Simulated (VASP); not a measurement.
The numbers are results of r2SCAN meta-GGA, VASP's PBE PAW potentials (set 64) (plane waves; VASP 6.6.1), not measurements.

The input files of a VASP run:

**KPOINTS**
```
Automatic mesh
0
Gamma
13 13 11
0 0 0
```

KPOINTS_OPT:
```
k-points along high-symmetry lines
6
Line-mode
Reciprocal
  0.000000   0.000000   0.000000 ! GAMMA
  0.500000   0.000000   0.000000 ! M

  0.500000   0.000000   0.000000 ! M
  0.333333   0.333333   0.000000 ! K

  0.333333   0.333333   0.000000 ! K
  0.000000   0.000000   0.000000 ! GAMMA

  0.000000   0.000000   0.000000 ! GAMMA
  0.000000   0.000000   0.500000 ! A

  0.000000   0.000000   0.500000 ! A
  0.500000   0.000000   0.500000 ! L

  0.500000   0.000000   0.500000 ! L
  0.333333   0.333333   0.500000 ! H

  0.333333   0.333333   0.500000 ! H
  0.000000   0.000000   0.500000 ! A

  0.500000   0.000000   0.500000 ! L
  0.500000   0.000000   0.000000 ! M

  0.333333   0.333333   0.500000 ! H
  0.333333   0.333333   0.000000 ! K
```

**INCAR**
```
# general
SYSTEM   =  Se
PREC     =  Accurate
ENCUT    =  400   # plane-wave cut-off (eV)
LREAL    =  .FALSE.   # projection in real space or not
LASPH    =  .TRUE.   # aspherical one-centre terms

# electronic loop
EDIFF    =  1E-7   # SCF stop (eV)
NELM     =  100
ALGO     =  Normal   # blocked Davidson
LMAXMIX  =  4   # l cut-off of mixed one-centre charges
LMIXTAU  =  .TRUE.

# smearing
ISMEAR   =  -5   # tetrahedra, Bloechl

# functional
METAGGA  =  R2SCAN

# ions
ISIF     =  2   # forces and stress, cell fixed

# output
LWAVE    =  .FALSE.
LCHARG   =  .FALSE.
LORBIT   =  11   # lm-projected
NEDOS    =  601
```

File POSCAR:
```
Se
3.657480
  1.0000001131   0.0000000000   0.0000000000
 -0.5000000566   0.8660253616   0.0000000000
  0.0000000000   0.0000000000   1.0391940469
Se
2
Direct
  0.3333330000   0.6666670000   0.2500000000
  0.6666670000   0.3333330000   0.7500000000
```

POTCAR, in this order: Se (PBE.64 set). Program: vasp_std.

For a metal the tetrahedron method with Blöchl corrections gives inexact stress and forces.

**Question.** Predict the energy per atom (σ→0), band gap (over mesh and band path).

**Answer.** 
```
Item                                                                  Result
----------------------------------  ----------------------------------------
energy per atom (σ→0)                                        -13.853 eV/atom
band gap (over mesh and band path)  none (metal, semimetal or under 0.01 eV)
```

OSZICAR:
```
...
DAV:  18    -0.277068366436E+02   -0.64667E-05   -0.57108E-08  1362   0.196E-03    0.734E-04
DAV:  19    -0.277068311554E+02    0.54882E-05   -0.17363E-08  1320   0.137E-03    0.413E-04
DAV:  20    -0.277068353586E+02   -0.42032E-05   -0.63800E-09  1316   0.711E-04    0.234E-04
DAV:  21    -0.277068348283E+02    0.53034E-06   -0.77832E-10  1300   0.289E-04    0.903E-05
DAV:  22    -0.277068347225E+02    0.10573E-06   -0.24578E-10  1298   0.169E-04    0.119E-04
DAV:  23    -0.277068348047E+02   -0.82163E-07   -0.10365E-10  1298   0.826E-05
   1 F= -.27706835E+02 E0= -.27706835E+02  d E =0.000000E+00
       N       E                     dE             ncg
```

The structure was generated: Se was put into the hcp type (P6_3/mmc), which need not be its known phase. It was relaxed first, which changed the volume by +8 % and left c/a at 1.04, far below the ideal hcp ratio: the cell keeps the hcp symmetry but is no longer close-packed.
